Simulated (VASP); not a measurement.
# Ti5N3O2 in VASP: relaxation of the atoms with PBE

Aim: the relaxation of the atoms of Ti5N3O2 with PBE.

All numbers are computed with VASP 6.6.1; they aren't measurements. Logs are shortened: lines on timing, memory, paths and dates and some standing lists are left out, and cuts for length are marked.

### 1 Starting point

The cell holds a slab with vacuum, 10 atoms: a = 2.998 Å, b = 2.998 Å, c = 22.480 Å, α = 90.00°, β = 90.00°, γ = 90.00°.

The cell was built by a generator and needn't be a form met in nature.

### 2 Relaxation of the atoms, PBE

INCAR

```
PREC = Accurate
ENCUT = 520
EDIFF = 1E-7
ISMEAR = 1
SIGMA = 0.1
LREAL = F
LASPH = T
NELM = 60
ALGO = Fast
ISIF = 2
LWAVE = F
LCHARG = F
GGA = PE
IBRION = 2
NSW = 40
EDIFFG = -0.01
```

KPOINTS

```
Automatic mesh
0
Gamma
  14 14 1
```

POSCAR

```
Ti5N3O2
1.0
    2.9981327522      0.0000000000      0.0000000000
    0.0000000000      2.9981327522      0.0000000000
    0.0000000000      0.0000000000     22.4800000000
Ti O N
5 2 3
Direct
    0.0000000000      0.0000000000      0.3113879004
    0.5000000000      0.5000000000      0.4056939502
    0.0000000000      0.0000000000      0.5000000000
    0.5000000000      0.5000000000      0.5943060498
    0.0000000000      0.0000000000      0.6886120996
    0.5000000000      0.5000000000      0.3113879004
    0.5000000000      0.5000000000      0.6886120996
    0.0000000000      0.0000000000      0.4056939502
    0.5000000000      0.5000000000      0.5000000000
    0.0000000000      0.0000000000      0.5943060498
```

Potentials or basis: VASP PAW PBE potentials, release 64 (Ti_sv, O, N).

Command:

```
> cat potpaw_PBE.64/Ti_sv/POTCAR potpaw_PBE.64/O/POTCAR potpaw_PBE.64/N/POTCAR > POTCAR
> mpirun -np 1 vasp_std > vasp.out
```

OUTCAR:

```text
PREC = Accurate
   ENCUT = 520
   EDIFF = 1E-7
   ISMEAR = 1
   LREAL = F
   LASPH = T
   NELM = 60
   ISIF = 2
   GGA = PE
   IBRION = 2
   NSW = 40
   EDIFFG = -0.01

 ion  position               nearest neighbor table
   1  0.000  0.000  0.311-   8 2.12   6 2.12   6 2.12   6 2.12   6 2.12
   2  0.500  0.500  0.406-   9 2.12   6 2.12   8 2.12   8 2.12   8 2.12   8 2.12
   3  0.000  0.000  0.500-   8 2.12  10 2.12   9 2.12   9 2.12   9 2.12   9 2.12
   4  0.500  0.500  0.594-   9 2.12   7 2.12  10 2.12  10 2.12  10 2.12  10 2.12
   5  0.000  0.000  0.689-  10 2.12   7 2.12   7 2.12   7 2.12   7 2.12
   6  0.500  0.500  0.311-   2 2.12   1 2.12   1 2.12   1 2.12   1 2.12
   7  0.500  0.500  0.689-   4 2.12   5 2.12   5 2.12   5 2.12   5 2.12
   8  0.000  0.000  0.406-   3 2.12   1 2.12   2 2.12   2 2.12   2 2.12   2 2.12
   9  0.500  0.500  0.500-   2 2.12   4 2.12   3 2.12   3 2.12   3 2.12   3 2.12
  10  0.000  0.000  0.594-   3 2.12   5 2.12   4 2.12   4 2.12   4 2.12   4 2.12

  LATTYP: Found a simple tetragonal cell.
 ALAT       =     2.9981327522
 C/A-ratio  =     7.4980002081

  Lattice vectors:

 A1 = (   2.9981327522,   0.0000000000,   0.0000000000)
 A2 = (   0.0000000000,   2.9981327522,   0.0000000000)
 A3 = (   0.0000000000,   0.0000000000,  22.4800000000)

Analysis of symmetry for initial positions (statically):
=====================================================================
 Subroutine PRICEL returns:
 Original cell was already a primitive cell.

 Routine SETGRP: Setting up the symmetry group for a
 simple tetragonal supercell.

 Subroutine GETGRP returns: Found 16 space group operations
 (whereof 16 operations were pure point group operations)
 out of a pool of 16 trial point group operations.

The static configuration has the point symmetry D_4h.

Analysis of symmetry for dynamics (positions and initial velocities):
=====================================================================
 Subroutine PRICEL returns:
 Original cell was already a primitive cell.

 Routine SETGRP: Setting up the symmetry group for a
 simple tetragonal supercell.

 Subroutine GETGRP returns: Found 16 space group operations
 (whereof 16 operations were pure point group operations)
 out of a pool of 16 trial point group operations.

The dynamic configuration has the point symmetry D_4h.

 Subroutine INISYM returns: Found 16 space group operations
 (whereof 16 operations are pure point group operations),
 and found     1 'primitive' translations

----------------------------------------------------------------------------------------

                                     Primitive cell

  volume of cell :     202.0682

  direct lattice vectors                    reciprocal lattice vectors
     2.998132752  0.000000000  0.000000000     0.333540935  0.000000000  0.000000000
     0.000000000  2.998132752  0.000000000     0.000000000  0.333540935  0.000000000
     0.000000000  0.000000000 22.480000000     0.000000000  0.000000000  0.044483986

  length of vectors
     2.998132752  2.998132752 22.480000000     0.333540935  0.333540935  0.044483986

  position of ions in fractional coordinates (direct lattice)
     0.000000000  0.000000000  0.311387900
     0.500000000  0.500000000  0.405693950
     0.000000000  0.000000000  0.500000000
     0.500000000  0.500000000  0.594306050
     0.000000000  0.000000000  0.688612100
     0.500000000  0.500000000  0.311387900
     0.500000000  0.500000000  0.688612100
     0.000000000  0.000000000  0.405693950
     0.500000000  0.500000000  0.500000000
     0.000000000  0.000000000  0.594306050

  ion indices of the primitive-cell ions
   primitive index   ion index
                 1           1
                 2           2
                 3           3
                 4           4
                 5           5
                 6           6
                 7           7
[... 60 lines left out ...]
   dimension x,y,z NGX =    24 NGY =   24 NGZ =  168
   dimension x,y,z NGXF=    48 NGYF=   48 NGZF=  336
   ions per type =               5   2   3
   NGX,Y,Z   is equivalent  to a cutoff of  13.31, 13.31, 12.42 a.u.
   NGXF,Y,Z  is equivalent  to a cutoff of  26.62, 26.62, 24.85 a.u.
 SYSTEM =  unknown system
   PREC   = accura    normal or accurate (medium, high low for compatibility)
   ISTART =      0    job   : 0-new  1-cont  2-samecut
   ICHARG =      2    charge: 1-file 2-atom 10-const
   ISPIN  =      1    spin polarized calculation?
   LNONCOLLINEAR =      F non collinear calculations
   LSORBIT =      F    spin-orbit coupling
   LASPH  =      T    aspherical Exc in radial PAW
   ENCUT  =  520.0 eV  38.22 Ry    6.18 a.u.   5.57  5.57 41.80*2*pi/ulx,y,z
   NELM   =     60;   NELMIN=  2; NELMDL= -5     # of ELM steps
   EDIFF  = 0.1E-06   stopping-criterion for ELM
   LREAL  =      F    real-space projection
   EDIFFG = -.1E-01   stopping-criterion for IOM
   NSW    =     40    number of steps for IOM
   IBRION =      2    ionic relax: 0-MD 1-quasi-New 2-CG
   NFREE  =      1    steps in history (QN), initial steepest desc. (CG)
   ISIF   =      2    stress and relaxation
   ISYM   =      2    0-nonsym 1-usesym 2-fastsym
   POTIM  = 0.5000    time-step for ionic-motion
   TEBEG  =    0.0;   TEEND  =   0.0 temperature during run
   PSTRESS=    0.0 pullay stress
   NELECT =      87.0000    total number of electrons
   NUPDOWN=      -1.0000    fix difference up-down
   EMIN   =  10.00;   EMAX   =-10.00  energy-range for DOS
   EFERMI =   0.00;   METHOD = LEGACY
   ISMEAR =     1;   SIGMA  =   0.10  broadening in eV -4-tet -1-fermi 0-gaus
   EFERMI_NEDOS =   21; number of points for ismear=-14 and -15
   IALGO  =     68    algorithm
   IMIX   =      4    mixing-type and parameters
     AMIX     =   0.40;   BMIX     =  1.00
     AMIX_MAG =   1.60;   BMIX_MAG =  1.00
  volume/ion in A,a.u.               =      20.21       136.36
  Fermi-wavevector in a.u.,A,eV,Ry     =   1.236181  2.336043 20.791639  1.528142
  Thomas-Fermi vector in A             =   2.370800
   LORBIT       =      0    0 simple, 1 ext, 2 COOP (PROOUT), +10 PAW based schemes
   GGA     = PE    functional components
   LHFCALC =     F    Hartree Fock is set to
   AEXX    =    0.0000 exact exchange contribution
   IVDW    =     0    specifies the selected vdW correction
   LEPSILON=     F    determine dielectric tensor
   LRPA    =     F    only Hartree local field effects (RPA)
 conjugate gradient relaxation of ions
 non-spin polarized calculation
 RMM-DIIS sequential band-by-band and
 Methfessel and Paxton  Order N= 1 SIGMA  =   0.10
  energy-cutoff  :      520.00
  volume of cell :      202.07
 maximum number of plane-waves:      5489
 NGX is ok and might be reduce to    24
   NGX = 11   NGY = 11   NGZ = 83

--------------------------------------- Ionic step        1  -------------------------------------------

 number of electron      86.9999995 magnetization

 Free energy of the ion-electron system (eV)
  ---------------------------------------------------
  ext. energy  EPLUGINS =         0.00000000
  ---------------------------------------------------
  free energy    TOTEN  =       -92.82463932 eV

  energy without entropy =      -92.82128130  energy(sigma->0) =      -92.82351998

------------------------ aborting loop EDIFF was not reached (unconverged)  ----------------------------

  FORCE on cell =-STRESS in cart. coord.  units (eV):
  Direction    XX          YY          ZZ          XY          YZ          ZX
  --------------------------------------------------------------------------------------
  -------------------------------------------------------------------------------------
  Total       -2.8246287     -2.8246287     -2.3861871      0.0000000      0.0000000      0.0000000
  in kB      -22.3961792    -22.3961792    -18.9198220      0.0000000      0.0000000      0.0000000
  external PRESSURE =     -21.2373934 kB  Pullay stress =       0.0000000 kB
[... 31 lines left out ...]
--------------------------------------- Ionic step        2  -------------------------------------------

 number of electron      86.9999992 magnetization

------------------------ aborting loop EDIFF was not reached (unconverged)  ----------------------------

  FORCE on cell =-STRESS in cart. coord.  units (eV):
  Direction    XX          YY          ZZ          XY          YZ          ZX
  --------------------------------------------------------------------------------------
  -------------------------------------------------------------------------------------
  Total       -2.5004687     -2.5004687      0.1404075      0.0000000     -0.0000000      0.0000000
  in kB      -19.8259485    -19.8259485      1.1132757      0.0000000     -0.0000000      0.0000000
  external PRESSURE =     -12.8462071 kB  Pullay stress =       0.0000000 kB
[... 69 lines left out ...]
  FREE ENERGIE OF THE ION-ELECTRON SYSTEM (eV)
  ---------------------------------------------------
  free  energy   TOTEN  =       -93.3208737025 eV

  energy  without entropy=      -93.3177273721  energy(sigma->0) =      -93.31982493

[... ionic steps 4 to 11 ...]

--------------------------------------- Ionic step       12  -------------------------------------------

 number of electron      86.9999992 magnetization

------------------------ aborting loop because EDIFF is reached ----------------------------------------
[... 83 lines left out ...]
--------------------------------------- Ionic step       14  -------------------------------------------

 number of electron      86.9999992 magnetization

 Free energy of the ion-electron system (eV)
  ---------------------------------------------------
  ext. energy  EPLUGINS =         0.00000000
  ---------------------------------------------------
  free energy    TOTEN  =       -93.46647952 eV

  energy without entropy =      -93.46817139  energy(sigma->0) =      -93.46704348

 E-fermi :   4.2838     XC(G=0):  -6.8786

 val. band max:        4.2632569813   @ k =   0.4286   0.0714   0.0000
 cond. band min:       4.2918236359   @ k =   0.5000   0.1429   0.0000
 fundamental gap:      0.0285666546
 Fermi energy:         4.2837750491

 k-point     1 :       0.0000    0.0000    0.0000
  band No.  band energies     occupation
      1     -53.6413      2.00000
      2     -53.6408      2.00000
      3     -53.5576      2.00000
      4     -53.2970      2.00000
      5     -53.2888      2.00000
      6     -30.0643      2.00000
[... 1309 lines left out ...]
     51       5.7872     -0.00000
     52       6.0359     -0.00000

 [... further k-points ...]

------------------------ aborting loop because EDIFF is reached ----------------------------------------

  FORCE on cell =-STRESS in cart. coord.  units (eV):
  Direction    XX          YY          ZZ          XY          YZ          ZX
  --------------------------------------------------------------------------------------
  -------------------------------------------------------------------------------------
  Total       -3.6183380     -3.6183380     -0.0753410      0.0000000      0.0000000      0.0000000
  in kB      -28.6894148    -28.6894148     -0.5973710      0.0000000      0.0000000      0.0000000
  external PRESSURE =     -19.3254002 kB  Pullay stress =       0.0000000 kB
[... 25 lines left out ...]
  FREE ENERGIE OF THE ION-ELECTRON SYSTEM (eV)
  ---------------------------------------------------
  free  energy   TOTEN  =       -93.4664795193 eV

  energy  without entropy=      -93.4681713883  energy(sigma->0) =      -93.46704348

 reached required accuracy - stopping structural energy minimisation
```

Run time: 1.5 h. Hardware: 1 thread of Intel Xeon 6975P-C (Granite Rapids), shared host; peak memory 0.53 GiB.

Results:

```yaml
Free_energy: -93.4665 eV
Energy_gained_by_relaxing: 64.2 meV/atom
Ionic_steps: 14
Largest_force_after_relaxing: 0.007 eV/Å
Band_gap_on_the_k_mesh: none (metal or under the smearing width)
```

Forces on the atoms (eV/Å):
```
Ti   0.000  0.000 -0.007
Ti   0.000  0.000 -0.004
Ti   0.000  0.000  0.000
Ti   0.000  0.000  0.004
Ti   0.000  0.000  0.007
O    0.000  0.000  0.007
O    0.000  0.000 -0.007
N    0.000  0.000 -0.003
N    0.000  0.000  0.000
N    0.000  0.000  0.003
```

Step by step:
```
step  energy change (eV)  largest force (eV/Å)  pressure (GPa)
   1              0.0000                1.8679           -2.12
   2             -0.4266                0.8902           -1.28
   3             -0.4962                1.0206           -0.73
   4             -0.2602                0.4112           -0.97
   5             -0.6363                0.2147           -1.54
   6             -0.6387                0.0824           -1.48
   7             -0.6387                0.0836           -1.47
   8             -0.6397                0.0681           -1.52
   9             -0.6400                0.1218           -1.57
  10             -0.6406                0.0988           -1.64
  11             -0.6417                0.0312           -1.84
  12             -0.6418                0.0256           -1.92
  13             -0.6418                0.0132           -1.93
  14             -0.6418                0.0070           -1.93
```

Final structure:
```
Ti O N
1.0
     2.99813    0.00000    0.00000
     0.00000    2.99813    0.00000
     0.00000    0.00000   22.48000
Ti O N
5 2 3
Direct
  0.00000 0.00000 0.31811
  0.50000 0.50000 0.40607
  0.00000 0.00000 0.50000
  0.50000 0.50000 0.59393
  0.00000 0.00000 0.68189
  0.50000 0.50000 0.30172
  0.50000 0.50000 0.69828
  0.00000 0.00000 0.40648
  0.50000 0.50000 0.50000
  0.00000 0.00000 0.59352
```

Caveat: an odd number of electrons without spin polarisation forces a metal; a magnetic or distorted state may lie lower; semilocal functionals often make such compounds metallic where correlation or magnetic order opens a gap, which also shifts bond lengths.
